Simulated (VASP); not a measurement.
Wanted: the native input for a VASP 6.6.1 run.

- Task: single point
- Functional: PBE
- Potentials or basis: VASP PAW PBE potentials, release 64 (Mn_pv, Cu, S)
- Cutoff: 520 eV
- k mesh: 4 × 4 × 4
- Occupations: gaussian, width 0.1 eV
- Spin: collinear spin, typed start
- Starting moments: [-4.0, 4.0, -4.0, 1.0, 0.0] μB
- Dipole correction: no
- Further INCAR settings: ALGO = Normal; EDIFF = 1e-07; NBANDS = 40

The structure of Mn3CuS lies in POSCAR:

```
Mn3CuS
1.0
    4.0404419500      0.0000000000      0.0000000000
    0.0000000000      4.0404419500      0.0000000000
    0.0000000000      0.0000000000      4.0404419500
Mn Cu S
3 1 1
Direct
    0.0000000000      0.0000000000      0.5000000000
    0.5000000000      0.0000000000      0.0000000000
    0.0000000000      0.5000000000      0.0000000000
    0.0000000000      0.0000000000      0.0000000000
    0.5000000000      0.5000000000      0.5000000000
```

The cell was built by a generator and needn't be a form met in nature.

The cell isn't the ideal one: species swapped into the KAgF3 type (Pm-3m, No. 221).

One way to write it, as run:

INCAR

```
PREC = Accurate ; ENCUT = 520
EDIFF = 1E-7 ; ISMEAR = 0
SIGMA = 0.1 ; LREAL = False
LASPH = True ; NELM = 150
ALGO = Normal ; ISIF = 2
LWAVE = False ; LCHARG = False
ISPIN = 2 ; MAGMOM = -4 4 -4 1 0
LORBIT = 11 ; LMAXMIX = 4
GGA = PE ; NBANDS = 40
```

KPOINTS

```
regular mesh
0
Gamma
  4 4 4
```

Potentials or basis: VASP PAW PBE potentials, release 64 (Mn_pv, Cu, S).

The run is started by

```bash
$ cat potpaw_PBE.64/Mn_pv/POTCAR potpaw_PBE.64/Cu/POTCAR potpaw_PBE.64/S/POTCAR > POTCAR
$ mpirun -np 1 vasp_std > vasp.out
```

It gave:

The pressure is 48.7 GPa and the band gap on the k mesh is none (metal or under the smearing width). The net moment is -3.04 μB per cell, the site moments are Mn -3.20, +3.47; Cu -0.06; S +0.02 μB and the valence electrons inside the program's atomic spheres are Mn 11.84, 11.81; Cu 11.03; S 3.57.

Caveat: the k mesh is coarse (spacing up to 0.39 Å⁻¹), so the values aren't converged; the pressure on the cell as given is tens of GPa; semilocal functionals often make such compounds metallic where correlation or magnetic order opens a gap, which also shifts bond lengths.

Wall time 96 s on 1 thread of AMD EPYC 7R13 Processor (Zen 3), with other jobs on the host, peak memory 0.2 GiB.
